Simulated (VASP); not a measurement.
All values below come from PBE GGA, VASP's PBE PAW potentials (set 64) (plane waves; VASP).

VASP input:

KPOINTS:
```
Regular mesh
0
G
13 13 13
0 0 0
```

File POSCAR:
```
Au
1
    0.0000000000     2.1169300000     2.1169300000
    2.1169300000     0.0000000000     2.1169300000
    2.1169300000     2.1169300000     0.0000000000
Au
1
Direct
  0.0000000000   0.0000000000   0.0000000000
```

### INCAR
```
ALGO=Normal
EDIFF=1E-6
ENCUT=300
GGA=PE
ISIF=2
ISMEAR=0
LASPH=.True.
LCHARG=.False.
LMAXMIX=6
LREAL=.False.
LWAVE=.False.
NELM=100
PREC=Accurate
SIGMA=0.136
SYSTEM=Au
```

**KPOINTS_OPT**
```
k-points along high-symmetry lines
10
Line-mode
Reciprocal
  0.000000   0.000000   0.000000 ! GAMMA
  0.500000   0.000000   0.500000 ! X

  0.500000   0.000000   0.500000 ! X
  0.625000   0.250000   0.625000 ! U

  0.375000   0.375000   0.750000 ! K
  0.000000   0.000000   0.000000 ! GAMMA

  0.000000   0.000000   0.000000 ! GAMMA
  0.500000   0.500000   0.500000 ! L

  0.500000   0.500000   0.500000 ! L
  0.500000   0.250000   0.750000 ! W

  0.500000   0.250000   0.750000 ! W
  0.500000   0.000000   0.500000 ! X
```

POTCAR, in this order: Au (PBE.64 set). Program: vasp_std.

At this cut-off the stress carries a Pulay error, which pulls relaxed volumes low. Unless said otherwise, spin-orbit coupling is left out, though it shifts the bands of the heavy elements here.

Question: Predict the energy per atom (σ→0), pressure, band gap (over mesh and band path).

Answer: 
| Property | Result |
|---|---|
| energy per atom (σ→0) | -3.204 eV/atom |
| band gap (over mesh and band path) | none (metal, semimetal or under 0.01 eV) |
| pressure | -7.27 GPa |

**OSZICAR**
```
...
DAV:   6    -0.321991093623E+01    0.24162E+00   -0.88169E-01  1543   0.889E+00    0.459E+00
DAV:   7    -0.320765048235E+01    0.12260E-01   -0.46540E-02  1621   0.202E+00    0.248E+00
DAV:   8    -0.320594715966E+01    0.17033E-02   -0.78072E-04  1583   0.275E-01    0.193E-01
DAV:   9    -0.320594152417E+01    0.56355E-05   -0.58845E-06  1685   0.260E-02    0.378E-02
DAV:  10    -0.320594769960E+01   -0.61754E-05   -0.30000E-06  1648   0.202E-02    0.638E-03
DAV:  11    -0.320594759333E+01    0.10627E-06   -0.31526E-08   776   0.168E-03
   1 F= -.32059476E+01 E0= -.32040253E+01  d E =-.384451E-02
       N       E                     dE             ncg
```

The structure is a computed database's fcc Au entry with its cell rescaled, here stretched beyond equilibrium, which is why the pressure is negative; how it stands against other phases isn't given here. The cell was not relaxed at this level.
